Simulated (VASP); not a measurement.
Calculation: PBEsol GGA, VASP's PBE PAW potentials (set 64) (plane waves; VASP 6.6.1).

A VASP calculation is set up with these files.

KPOINTS:
```
Automatic mesh
0
Gamma
6 6 6
0 0 0
```

POSCAR:
```
C2Si6
1.0
  5.1090532162   0.1586871592   0.1586871592
  0.1586871592   5.1090532162   0.1586871592
  0.1586871592   0.1586871592   5.1090532162
Si C
6 2
direct
  0.0326820376   0.9813246643   0.9813246643
  0.2173179624   0.2686753357   0.2686753357
  0.4813246643   0.5326820376   0.9813246643
  0.7686753357   0.7173179624   0.2686753357
  0.4813246643   0.9813246643   0.5326820376
  0.7686753357   0.2686753357   0.7173179624
  0.9452927544   0.4452927544   0.4452927544
  0.3047072456   0.8047072456   0.8047072456
```

### INCAR
```
# general
SYSTEM = C2Si6
PREC   = Accurate
ENCUT  = 520   # plane-wave cut-off (eV)
LREAL  = .FALSE.   # projection in real space or not
LASPH  = .TRUE.   # aspherical one-centre terms

# electronic loop
EDIFF  = 1E-6
NELM   = 100   # most electronic steps
ALGO   = Normal   # blocked Davidson

# smearing
ISMEAR = 1   # Methfessel-Paxton
SIGMA  = 0.1   # width (eV)

# functional
GGA    = PS   # PBEsol

# ions
IBRION = 2
NSW    = 60
ISIF   = 3   # ions, shape and volume
EDIFFG = -0.02   # ionic stop

# output
LWAVE  = .FALSE.
LCHARG = .FALSE.
```

POTCAR, in this order: Si C (PBE.64 set). Program: vasp_std.

Problem. Predict the energy per atom (σ→0) and band gap (on the k-mesh).

Solution. 
energy per atom (σ→0): -6.398 eV/atom
band gap (on the k-mesh): none (metal, semimetal or under 0.01 eV)

**OSZICAR**
```
...
   2 F= -.51181196E+02 E0= -.51180721E+02  d E =-.924427E-03
       N       E                     dE             d eps       ncg     rms          rms(c)
DAV:   1    -0.511812660333E+02   -0.69522E-04   -0.16880E-03  1432   0.237E-01    0.250E-02
DAV:   2    -0.511812544002E+02    0.11633E-04   -0.12578E-04  1615   0.787E-02    0.114E-02
DAV:   3    -0.511812528395E+02    0.15607E-05   -0.42085E-05  1517   0.339E-02    0.675E-03
DAV:   4    -0.511812515556E+02    0.12839E-05   -0.86728E-06  1545   0.177E-02    0.472E-03
DAV:   5    -0.511812512356E+02    0.32008E-06   -0.20449E-06   878   0.937E-03
   3 F= -.51181251E+02 E0= -.51180781E+02  d E =-.979228E-03
```

The structure was generated: C2Si6 was put into an ordered model structure (R-3m), which need not be its known phase. This run relaxes it. Symmetry was kept, so distortions that lower it aren't found. The start is the result of an earlier pass.
